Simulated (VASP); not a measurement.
Level of theory: PBE GGA with D3 dispersion (Becke-Johnson damping), VASP's PBE PAW potentials (set 64) (plane waves; VASP).

The input files of a VASP run:

### POSCAR
```
TiSe2
1.0
  1.7078824804  -2.9581392955   0.0000000000
  1.7078824804   2.9581392955   0.0000000000
  0.0000000000   0.0000000000   5.7458102414
Ti Se
1 2
Cartesian
  0.0000000000   0.0000000000   0.0000000000
  1.7078824804   0.9860484039   1.5187512300
  1.7078824804  -0.9860484039   4.2270590114
```

### KPOINTS
```
Regular mesh
0
gamma
  10 10 5
```

**INCAR**
```
SYSTEM = TiSe2
PREC = Accurate; ENCUT = 520; LREAL = .FALSE.
LASPH = .TRUE.
EDIFF = 1E-7; NELM = 100; ALGO = Normal
LMAXMIX = 4
ISMEAR = 1; SIGMA = 0.1
GGA = PE; IVDW = 12
IBRION = 2; NSW = 30; ISIF = 4
EDIFFG = -0.01
LWAVE = .FALSE.; LCHARG = .FALSE.
```

POTCAR, in this order: Ti_sv Se (PBE.64 set). Program: vasp_std.

Output of the run:

OUTCAR:
```
 ion  position               nearest neighbor table
   1  0.000  0.000  0.000-   2 2.49   3 2.49   3 2.49   2 2.49   3 2.49   2 2.49
   2  0.333  0.667  0.264-   1 2.49   1 2.49   1 2.49
   3  0.667  0.333  0.736-   1 2.49   1 2.49   1 2.49
  LATTYP: Found a hexagonal cell.
 ALAT       =     3.4157650180
 C/A-ratio  =     1.6821444716
 Subroutine PRICEL returns:
 Original cell was already a primitive cell.
 Subroutine GETGRP returns: Found 12 space group operations
The static configuration has the point symmetry D_3d.
The dynamic configuration has the point symmetry D_3d.
 Subroutine INISYM returns: Found 12 space group operations
 Subroutine IBZKPT returns following result:
 Found     58 irreducible k-points:

 Following reciprocal coordinates:
            Coordinates               Weight
  0.000000  0.000000  0.000000      1.000000
  0.100000 -0.000000  0.000000      6.000000
  0.200000 -0.000000  0.000000      6.000000
  0.300000 -0.000000  0.000000      6.000000
  0.400000 -0.000000  0.000000      6.000000
  0.500000 -0.000000  0.000000      3.000000
  0.100000  0.100000  0.000000      6.000000
...
```

File OSZICAR:
```
       N       E                     dE             d eps       ncg     rms          rms(c)
DAV:   1     0.203913984629E+03    0.20391E+03   -0.11859E+04  1856   0.150E+03
DAV:   2     0.480237361756E+00   -0.20343E+03   -0.20155E+03  2008   0.381E+02
DAV:   3    -0.199206893288E+02   -0.20401E+02   -0.19679E+02  2896   0.104E+02
DAV:   4    -0.204705472659E+02   -0.54986E+00   -0.54968E+00  2224   0.179E+01
DAV:   5    -0.204948396124E+02   -0.24292E-01   -0.24291E-01  3000   0.319E+00    0.133E+01
DAV:   6    -0.192861940757E+02    0.12086E+01   -0.38688E+01  2416   0.475E+01    0.969E+00
DAV:   7    -0.181651883083E+02    0.11210E+01   -0.21468E+01  2576   0.319E+01    0.490E+00
DAV:   8    -0.180052547559E+02    0.15993E+00   -0.27228E+00  2280   0.131E+01    0.169E+00
DAV:   9    -0.179740996812E+02    0.31155E-01   -0.33117E-01  2312   0.467E+00    0.367E-01
DAV:  10    -0.179754435576E+02   -0.13439E-02   -0.10525E-02  2088   0.969E-01    0.170E-01
DAV:  11    -0.179754472770E+02   -0.37194E-05   -0.88364E-03  2912   0.662E-01    0.140E-01
DAV:  12    -0.179751783138E+02    0.26896E-03   -0.14922E-03  2464   0.260E-01    0.384E-02
DAV:  13    -0.179751825663E+02   -0.42525E-05   -0.41423E-05  2048   0.566E-02    0.116E-02
DAV:  14    -0.179751810803E+02    0.14860E-05   -0.15526E-05  2872   0.238E-02    0.410E-03
DAV:  15    -0.179751810416E+02    0.38715E-07   -0.79358E-07  1976   0.600E-03
   1 F= -.19409358E+02 E0= -.19409077E+02  d E =-.194094E+02
       N       E                     dE             d eps       ncg     rms          rms(c)
DAV:   1    -0.179977060376E+02   -0.22525E-01   -0.19787E+00  1856   0.763E+00    0.527E-01
DAV:   2    -0.180045711960E+02   -0.68652E-02   -0.82071E-02  2176   0.182E+00    0.353E-01
DAV:   3    -0.180045070004E+02    0.64196E-04   -0.32520E-03  2760   0.438E-01    0.216E-01
DAV:   4    -0.180044564754E+02    0.50525E-04   -0.20409E-03  2456   0.292E-01    0.169E-01
DAV:   5    -0.180043832994E+02    0.73176E-04   -0.62218E-04  2320   0.204E-01    0.170E-02
DAV:   6    -0.180043796541E+02    0.36453E-05   -0.33925E-05  2216   0.504E-02    0.881E-03
DAV:   7    -0.180043793670E+02    0.28705E-06   -0.25047E-06  2520   0.117E-02    0.416E-03
DAV:   8    -0.180043793604E+02    0.66293E-08   -0.37672E-07  1920   0.488E-03
   2 F= -.19439372E+02 E0= -.19438952E+02  d E =-.300134E-01
       N       E                     dE             d eps       ncg     rms          rms(c)
DAV:   1    -0.180058757296E+02   -0.14964E-02   -0.46959E-01  1856   0.372E+00    0.260E-01
DAV:   2    -0.180075190689E+02   -0.16433E-02   -0.19474E-02  2240   0.877E-01    0.166E-01
DAV:   3    -0.180075002885E+02    0.18780E-04   -0.68412E-04  2688   0.200E-01    0.102E-01
DAV:   4    -0.180074896843E+02    0.10604E-04   -0.46791E-04  2504   0.139E-01    0.809E-02
DAV:   5    -0.180074686131E+02    0.21071E-04   -0.15719E-04  2336   0.101E-01    0.844E-03
DAV:   6    -0.180074673676E+02    0.12455E-05   -0.81975E-06  2176   0.251E-02    0.433E-03
DAV:   7    -0.180074671982E+02    0.16944E-06   -0.59331E-07  2272   0.582E-03    0.210E-03
DAV:   8    -0.180074671993E+02   -0.10932E-08   -0.79851E-08   976   0.237E-03
   3 F= -.19442807E+02 E0= -.19442472E+02  d E =-.334490E-01
       N       E                     dE             d eps       ncg     rms          rms(c)
DAV:   1    -0.180139480776E+02   -0.64809E-02   -0.31177E-01  1872   0.657E+00    0.492E-01
DAV:   2    -0.180123681705E+02    0.15799E-02   -0.56311E-02  2072   0.175E+00    0.426E-01
DAV:   3    -0.180100725474E+02    0.22956E-02   -0.24334E-02  2480   0.113E+00    0.193E-01
DAV:   4    -0.180093195800E+02    0.75297E-03   -0.32363E-03  2376   0.414E-01    0.380E-02
DAV:   5    -0.180093070306E+02    0.12549E-04   -0.17775E-04  1928   0.116E-01    0.152E-02
DAV:   6    -0.180093068642E+02    0.16633E-06   -0.12265E-05  2408   0.296E-02    0.545E-03
DAV:   7    -0.180093066272E+02    0.23707E-06   -0.18446E-06  2296   0.118E-02    0.176E-03
DAV:   8    -0.180093066483E+02   -0.21085E-07   -0.18081E-07  1408   0.399E-03
   4 F= -.19445005E+02 E0= -.19444583E+02  d E =-.219725E-02
       N       E                     dE             d eps       ncg     rms          rms(c)
DAV:   1    -0.180123328719E+02   -0.30262E-02   -0.18168E-01  1872   0.502E+00    0.375E-01
DAV:   2    -0.180114257472E+02    0.90712E-03   -0.32842E-02  2056   0.133E+00    0.325E-01
DAV:   3    -0.180100842307E+02    0.13415E-02   -0.14111E-02  2472   0.858E-01    0.147E-01
DAV:   4    -0.180096503191E+02    0.43391E-03   -0.18489E-03  2384   0.312E-01    0.287E-02
DAV:   5    -0.180096429248E+02    0.73943E-05   -0.10010E-04  1936   0.869E-02    0.114E-02
DAV:   6    -0.180096428490E+02    0.75811E-07   -0.69346E-06  2480   0.222E-02    0.412E-03
DAV:   7    -0.180096427092E+02    0.13985E-06   -0.10267E-06  2288   0.892E-03    0.134E-03
DAV:   8    -0.180096427189E+02   -0.97148E-08   -0.10201E-07  1128   0.304E-03
   5 F= -.19445615E+02 E0= -.19445160E+02  d E =-.280717E-02
```

### OUTCAR
```
------------------------ aborting loop because EDIFF is reached ----------------------------------------
 Edisp (eV)   -1.43597
  FORCE on cell =-STRESS in cart. coord.  units (eV):
  Direction    XX          YY          ZZ          XY          YZ          ZX
  --------------------------------------------------------------------------------------
  Total       1.13429     1.13429     1.09974     0.00000     0.00000    -0.00000
  in kB      31.30237    31.30237    30.34896     0.00000     0.00000    -0.00000
  external pressure =       30.98 kB  Pullay stress =        0.00 kB
  volume of cell :       58.06
      direct lattice vectors                 reciprocal lattice vectors
     1.714569199 -2.969721047  0.000000000     0.291618443 -0.168365982 -0.000000000
     1.714569199  2.969721047 -0.000000000     0.291618443  0.168365982 -0.000000000
     0.000000000  0.000000000  5.701080962     0.000000000  0.000000000  0.175405332
  FREE ENERGIE OF THE ION-ELECTRON SYSTEM (eV)
  ---------------------------------------------------
  free  energy   TOTEN  =       -19.4456146246 eV

  energy  without entropy=      -19.4442503032  energy(sigma->0) =      -19.44515985

 reached required accuracy - stopping structural energy minimisation
```
(Selected blocks of OUTCAR.)

File CONTCAR:
```
TiSe2
   1.00000000000000
     1.7145691994260193   -2.9697210465374062    0.0000000000000000
     1.7145691994260193    2.9697210465374062   -0.0000000000000000
     0.0000000000000000    0.0000000000000000    5.7010809623165439
  Ti              Se
     1     2
Direct
     0.0000000000000000    0.0000000000000000    0.0000000000000000
     0.3333330000000032    0.6666669999999968    0.2737537786458005
     0.6666669999999968    0.3333330000000032    0.7262462213541995
```

The compound is TiSe2 in the 1T layered structure. This cell is one point of a volume scan, at 0.94 of the reference volume. Symmetry was kept, so distortions that lower it aren't found.
